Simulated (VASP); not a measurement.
Computed with PBE GGA with D3 dispersion (Becke-Johnson damping), VASP's PBE PAW potentials (set 64) (plane waves; VASP 6.6.1).

VASP ran on this input.

**INCAR**
```
SYSTEM = Ni3Sn4
PREC = Accurate
ENCUT = 400
EDIFF = 1E-7
NELM = 100
ALGO = Normal
LREAL = .FALSE.
LASPH = .TRUE.
ISMEAR = -5
GGA = PE
IVDW = 12
LMAXMIX = 4
LWAVE = .FALSE.
LCHARG = .TRUE.
LORBIT = 11
NEDOS = 601
ISIF = 2
LEFG = .TRUE.
```

KPOINTS:
```
Regular mesh
0
gamma
  9 9 7
```

**POSCAR**
```
Ni3Sn4
1
    6.0885228637    -2.0199759561    -0.0164850908
    6.0885228637     2.0199759561    -0.0164850908
   -1.3605017255     0.0000000000     5.0240765862
Sn Ni
4 3
Direct
  0.1713046179   0.1713046179   0.8113526699
  0.8286953821   0.8286953821   0.1886473301
  0.4283598031   0.4283598031   0.6868134594
  0.5716401969   0.5716401969   0.3131865406
  0.0000000000   0.0000000000   0.0000000000
  0.2160256301   0.2160256301   0.3355276498
  0.7839743699   0.7839743699   0.6644723502
```

POTCAR, in this order: Sn_d Ni (PBE.64 set). Program: vasp_std.

Q: Estimate the energy per atom (σ→0), dispersion energy.

A: 
| Item | Result |
|---|---|
| energy per atom (σ→0) | -5212 meV/atom |
| dispersion energy | -3.173 eV |

File OSZICAR:
```
...
DAV:  15    -0.333109514746E+02    0.31456E-04   -0.91625E-05 20998   0.996E-02    0.971E-03
DAV:  16    -0.333109506751E+02    0.79944E-06   -0.13946E-05 19515   0.285E-02    0.700E-03
DAV:  17    -0.333109501811E+02    0.49407E-06   -0.12854E-06 15392   0.125E-02    0.312E-03
DAV:  18    -0.333109509168E+02   -0.73577E-06   -0.21649E-07 10859   0.638E-03    0.139E-03
DAV:  19    -0.333109516512E+02   -0.73436E-06   -0.17576E-07 10746   0.349E-03    0.686E-04
DAV:  20    -0.333109514232E+02    0.22796E-06   -0.44359E-08  8931   0.261E-03    0.231E-04
DAV:  21    -0.333109514180E+02    0.51823E-08   -0.11859E-08  8823   0.122E-03
   1 F= -.36484298E+02 E0= -.36484298E+02  d E =0.000000E+00
```

The structure comes from a measured Ni3Sn4 entry (C2/m) of the Crystallography Open Database, whose conditions weren't checked. It was relaxed first. The run is not spin-polarised, so no magnetic state was tried.
